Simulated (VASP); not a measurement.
Band gaps of TePb$_{2}$S (space group P4/mmm) from VASP (PAW), without and with spin-orbit coupling. Semilocal levels are at their own relaxed cell, hybrids and mBJ at PBE's; 0.00 means no gap at that level. The shift is the change in the gap's size. The order of the band edges wasn't checked: in lead chalcogenides spin-orbit coupling can close the gap and reopen it inverted, and the bands then move by more than the shift. Unless said otherwise, spin-orbit coupling is left out, though it shifts the bands of the heavy elements here.

The cell of the r2SCAN run:

```
Pb2STe
1.0
    4.46104     0.00000     0.00000
    0.00000     4.46104     0.00000
    0.00000     0.00000     6.23615
Te Pb S
1 2 1
Cartesian
  2.23052   2.23052   0.00000
  0.00000   0.00000   0.00000
  2.23052   2.23052   3.11808
  0.00000   0.00000   3.11808
```

```json
[
 {"level": "r2SCAN", "gap without SOC (eV)": "0.33", "gap with SOC (eV)": "?", "shift (eV)": "?"}
]
```

Complete the blanks.

- r2SCAN, gap with SOC (eV): 0.19
- r2SCAN, shift (eV): -0.14

Only levels that ran to the end are used. Left out are those held back, those with too coarse a band path, GW runs whose mesh misses a band edge, hybrids' fits of cells that aren't cubic and levels without matching references; a question may draw on a part of the rest.

The structure comes from a computed database's TePb2S entry (P4/mmm); how it stands against other phases isn't given here. It was relaxed first. Symmetry was kept, so distortions that lower it aren't found.
